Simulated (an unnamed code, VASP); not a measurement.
# Te2W: VASP beside the unnamed code, part 2 of 2

One calculation is typed for both programs; each brings its own data sets. How far apart do they land? The cell is taken from a series of runs on this material, whose earlier steps may have relaxed, scaled, displaced or heated it; both programs get it as it stands.

VASP 6.6.1 and the unnamed code.

So far: Set-up; VASP: zone-centre phonons, LDA.

### 3. The unnamed code: zone-centre phonons, LDA

Level of this step: the unnamed code beside VASP: Kohn-Sham DFT, plane waves, LDA (unnamed code).

The unnamed code runs on its PAW soft_1 files.

The same cell, functional (in two slightly different forms), mesh and smearing now go to the unnamed code, which takes its cutoff from its data sets.

Input file input.yaml:

```yaml
crystal:
  lattice:
    - [3.4143858563, 0.0, 0.0]
    - [-1.7071929282, 2.8682365432, 0.0]
    - [0.0, 0.0, 30.424]
  atoms:
    - { symbol: W, position: [0.0, 0.0, 0.328687878] }
    - { symbol: Te, position: [0.3368678707, 0.6737357415, 0.390518387] }
    - { symbol: Te, position: [0.6631321293, 0.3262642585, 0.266857369] }
  periodic: [true, true, false]
kpoints:
  mp_grid: { grid: [15, 15, 1] }
hamiltonian:
  xc: lda
  pseudopotentials: { kind: paw, paw: { folder: soft_1 }, xc_functional: pbe }
scf:
  occupations: { method: methfessel_paxton, width: 0.2 }
output:
  eigenvalues: true
phonons:
  method: dfpt
```

The run is started by

```
$ dft run input.yaml --threads 4 --pin off --max-ram 16384MiB --backend cpu --events-out ev --progress --plain --runs-dir out
```

Numbers of over 12 decimals in the logs are rounded to 6 here.

What it wrote:

```text
Warning: crystal.symmetry: narrowed to the stabiliser of the run's FFT grids — unitary ops 4 → 2. A phonons.method: dfpt run fills in the rows of the dynamical matrix that it does not solve by its symmetry operations, which is exact only for operations that map its FFT grids onto themselves: filled in by any other, the frequencies could depend on the order in which like atoms are typed, or, by more than the grids' own error, on where the crystal sits among the grids' points. Excluded: 2 operations. The run can therefore solve more perturbations, solve them on more k-points, or both, and cost more. [rest of the remark cut]
Engine: dft, aarch64-unknown-linux-gnu
Pseudopotentials: kind: paw
Pseudopotential: W, paw, valence charge 14, recommended cutoff 420 eV (normal), soft_1/W.paw
Pseudopotential: Te, paw, valence charge 16, recommended cutoff 420 eV (normal), soft_1/Te.paw
Functional definition: SPW92
  exchange = slater_x
  correlation = pw_c
Crystal: 3 atoms, lattice volume = 297.950 Å³
Basis set: ecut = 420 eV, 5877 PW (Γ), exchange–correlation on 48×48×432 points (8 copies of the dense FFT grid, shifted against one another)
Bands: 28, of which v1, the nominal top of the filled ones, is band 23 counted from 1 (22 counted from 0)
Symmetry: 4 space group operations
k-points: 64 of 225 (irreducible under 2 space group operations, time reversal used)
Non-local potential: W, projectors of the file, l = 0: 3, l = 1: 2, l = 2: 2, l = 3: 1
Non-local potential: Te, projectors of the file, l = 0: 2, l = 1: 2, l = 2: 2, l = 3: 1
PAW form: soft (Blöchl's): semilocal exchange-correlation on the pseudo side does not see the compensation charge
PAW frozen core: W, regenerated for the run's functional, and the local potential with it (the file was generated under x = pbe(κ = 0.804, μ = 0.219515), c = pbe(β = 0.066725))
PAW frozen core: Te, regenerated for the run's functional, and the local potential with it (the file was generated under x = pbe(κ = 0.804, μ = 0.219515), c = pbe(β = 0.066725))
PAW one-centre angular grid: W, 590 points (default); XC on 64 Gauss nodes
PAW one-centre angular grid: Te, 590 points (default); XC on 64 Gauss nodes
Initial density: superposition of atomic densities (neutral atoms: chi_scale 0, normalization atom)
Initial wavefunctions: pseudopotential atomic-orbital guess
Functional: x = slater, c = lda
SCF iter   1: F=—  HF=-23785.424891 eV  |F-HF|=—  |Δ(HF+E_count)|=         —  Δρ=1.56e-2  dr2=4.17e0  ethr=3.10e-3  ⟨swp⟩=16.0  Hψ=14102  notcnv=0
preconditioner: auto → LDOS  [insulator: Δε(μ)=0.134 eV  Ē_g=7.927 eV  σ=0.200 eV  W_gap=0.52  n_scr=18 (ndim 8)  ℏωp=9.1 eV  f_vac=0.734  D(μ)=0.64/eV (n_scr^D=6)  ε∞_Penn≈2.3  β→1.0]
SCF iter   2: F=—  HF=-23786.327135 eV  |F-HF|=—  |Δ(HF+E_count)|=   9.02e-1  S|Δr|=    0.00e0  Δρ=2.50e-2  dr2=1.32e1  ethr=3.10e-3  ⟨swp⟩=5.5  Hψ=5296  notcnv=0  defer=10  recentre
SCF iter   3: F=—  HF=-23784.841221 eV  |F-HF|=—  |Δ(HF+E_count)|=    1.49e0  S|Δr|=    0.00e0  Δρ=5.20e-3  dr2=4.31e-1  ethr=3.10e-3  ⟨swp⟩=5.3  Hψ=5939  notcnv=0  defer=5
SCF iter   4: F=—  HF=-23784.775617 eV  |F-HF|=—  |Δ(HF+E_count)|=   6.56e-2  S|Δr|=    0.00e0  Δρ=4.12e-4  dr2=8.28e-4  ethr=9.37e-4  ⟨swp⟩=2.8  Hψ=3236  notcnv=0  defer=12
SCF iter   5: F=—  HF=-23784.774723 eV  |F-HF|=—  |Δ(HF+E_count)|=   8.95e-4  S|Δr|=    0.00e0  Δρ=1.97e-4  dr2=1.88e-4  ethr=1.80e-6  ⟨swp⟩=5.2  Hψ=5382  notcnv=0  defer=12
SCF iter   6: F=—  HF=-23784.774677 eV  |F-HF|=—  |Δ(HF+E_count)|=   4.52e-5  S|Δr|=    0.00e0  Δρ=6.90e-5  dr2=1.84e-5  ethr=4.10e-7  ⟨swp⟩=4.0  Hψ=4204  notcnv=0  defer=12
SCF iter   7: F=—  HF=-23784.774672 eV  |F-HF|=—  |Δ(HF+E_count)|=   5.82e-6  S|Δr|=    0.00e0  Δρ=2.06e-5  dr2=5.95e-7  ethr=4.00e-8  ⟨swp⟩=4.0  Hψ=4386  notcnv=0  defer=12
SCF iter   8: F=—  HF=-23784.774663 eV  |F-HF|=—  |Δ(HF+E_count)|=   8.48e-6  S|Δr|=    0.00e0  Δρ=3.73e-6  dr2=3.47e-8  ethr=1.29e-9  ⟨swp⟩=3.8  Hψ=3995  notcnv=0  defer=12
SCF iter   9: F=—  HF=-23784.774663 eV  |F-HF|=—  |Δ(HF+E_count)|=   1.94e-7  S|Δr|=    0.00e0  Δρ=5.68e-7  dr2=7.43e-10  ethr=7.54e-11  ⟨swp⟩=3.4  Hψ=3693  notcnv=0  defer=12
SCF iter  10: F=—  HF=-23784.774663 eV  |F-HF|=—  |Δ(HF+E_count)|=   1.12e-8  S|Δr|=    0.00e0  Δρ=1.41e-7  dr2=5.72e-11  ethr=1.62e-12  ⟨swp⟩=4.1  Hψ=4670  notcnv=0  defer=12
SCF iter  11: F=-23784.774663 eV  HF=-23784.774663 eV  |F-HF|=3.64e-11  |Δ(HF+E_count)|=  3.97e-10  S|Δr|=    0.00e0  Δρ=3.01e-8  dr2=5.55e-12  ethr=1.00e-12  ⟨swp⟩=18.7  Hψ=15417  notcnv=0
SCF 1 converged in 11 iterations: F = -23784.774663 eV  dr2 = 5.55e-12
  greatest PAW one-centre occupation: 0.999 electrons in one spin orbital (limit 2), on the W atom at site 0 (counted from 0), in its partial waves of l = 0
DFPT response loops at Γ: preconditioner auto → none (partly filled bands, converged f_vac=0.738); β = 0.50; Broyden in place of MSR1
SCF converged after 11 iterations
Stability not checked: this state was not tested for a lower state beside it, because cold or Methfessel-Paxton smearing, or corrected tetrahedra, fill the levels in a way that the test cannot read (fill_not_monotonic; see scf.lower_state_search)
Free energy (F): -23784.774663 eV
Harris-Foulkes:  -23784.774663 eV  (|F-HF|=3.64e-11)
Internal energy: -23784.781477 eV  (E = F + TS)
E sigma→0 (E₀):  -23784.776367 eV
Entropy (-TS):   0.006814 eV (2.271 meV/atom)
Fermi energy:    -4.258729 eV
--- Per-component energies (eV) ---
  E_band       = -1415.800780
  E_kinetic    = 774.936001
  E_local      = -115068.227166  (includes V_loc(G=0)·N_el)
  E_nonlocal   = 125.332339
  E_hartree    = 57079.057855
  E_xc         = -511.396428
  E_vxc        = -438.754876  (∫ρ·V_xc dr)
  E_paw        = -17364.081889  (= ΣΔE_a)
  E_vpaw       = -967.202745  (= ΣTr[D̂ρ^β])
  E_aug_tail   = 0.000286  (compensation charges beyond the density's cutoff)
  E_ewald      = 51177.956991
  E_core_change = 1.640534  (= ΣΔE_core)
  E_smearing   = 0.006814  (= −TS)
  E_closure    = -0.000000  (closes the sum)
  Σ components = -23784.774663   (vs F -23784.774663, Δ=0.00e0)
--- Band table (eV; the first three rows and the last of 64) ---
  k-point 0: bands = [... 19 lower, -6.5208, -5.9958, -4.9168, -4.6371, -2.5487, -2.2287, -0.9235 (-0.9244°), -0.5957, ... 1 higher]
  k-point 1: bands = [... 19 lower, -6.4962, -5.9781, -5.0406, -4.7810, -2.6344, -2.5152, -0.8063 (-0.8073°), -0.5825, ... 1 higher]
  k-point 2: bands = [... 19 lower, -6.5299, -6.0172, -5.3004, -5.2362, -3.2793, -2.5140, -1.3938 (-1.3938°), -0.5491, ... 1 higher]
  k-point 63: bands = [... 19 lower, -8.1109, -7.9217, -6.9916, -4.5138, -4.0007, -2.7277, -2.5325, -0.7917, ... 1 higher]
  ° read free of the cell's end (the report's vacuum.weakly_bound_levels)
--- Phonons (Γ-DFPT): 9 representative perturbations + reference, on 64 of 225 k-points (Σ response iterations 35) ---
  ASR residual: 3.943e-5 → 0.000e0 eV/Å²; symmetrization residual: 3.134e-5 eV/Å²
  The last average, over the group as it would stand without the narrowing to the FFT grids, took up to 1.407e-5 eV/Å² of the zone centre's force constants
  ASR residual per site (eV/Å²): 3.94e-5 3.87e-5 3.23e-5
  Γ frequencies (cm⁻¹): 0.00 0.00 0.00 118.06 119.25 154.62 159.64 173.46 217.38
  non-analytic LO–TO correction: not included (Born effective charges unavailable; polar crystals: no LO–TO splitting at Γ)
```

Elapsed: 2 min, on 4 threads of Arm Neoverse V2, shared host; peak memory 1.8 GiB.

### 4. Comparison

Known differences besides the potentials themselves: the unnamed code cuts the interaction across the vacuum, VASP repeats the sheet without a dipole correction; the data sets hold 46 valence electrons in the unnamed code (on its PAW soft_1 files) and 18 in VASP; the cutoff is 420 eV in the unnamed code and 600 eV in VASP; VASP's log shows a relativistic correction to its local exchange, the unnamed code's none. Total energies have different zeros and are not compared.

Compared:

```csv
quantity,unnamed code,VASP,difference
optical mode 1 (cm⁻¹),118.1,118.0,+0.05 %
optical mode 2 (cm⁻¹),119.2,119.1,+0.12 %
optical mode 3 (cm⁻¹),154.6,153.9,+0.44 %
optical mode 4 (cm⁻¹),159.6,159.0,+0.42 %
optical mode 5 (cm⁻¹),173.5,174.8,-0.75 %
optical mode 6 (cm⁻¹),217.4,217.1,+0.12 %
```

Modes are paired by rising frequency, not by their patterns, so a pair may set unlike modes beside each other; they are those without the splitting of longitudinal modes. Where the cell holds vacuum, a pressure given here is an average over it and none of the material.

### 5. Summary of results

| Property | Result |
| --- | --- |
| r.m.s. difference of the optical zone-centre modes, each program's sorted by frequency (zone-centre phonons, LDA) | 0.67 cm⁻¹ |
| difference in optical mode 5 (zone-centre phonons, LDA) | -0.8 % |

In words: The r.m.s. difference of the optical zone-centre modes, each program's sorted by frequency is 0.67 cm⁻¹ (zone-centre phonons, LDA). The data sets hold unlike numbers of valence electrons (46 in the unnamed code and 18 in VASP), so part of the differences may come from the potentials. Among the rows given in per cent, the largest difference of the zone-centre phonons, LDA pair is in optical mode 5, -0.8 %. Such differences can come from data sets, numerical settings and the points named under the comparisons, not from the functional's error against experiment.

[Lines on the potential files, build, host, timing and source positions are cut from VASP's logs without a mark.]

[Logs are printed without paths, hosts, clocks, repeated set-up lines and the standing remarks that a program may print on its own settings, such as how far it seeks lower states.]

[Hosts, paths, dates, database ids (printed as entryN), source tags and the programs' standing remarks are cut or masked in the printed files.]

[VASP runs that did not converge can be left out without a line of their own.]
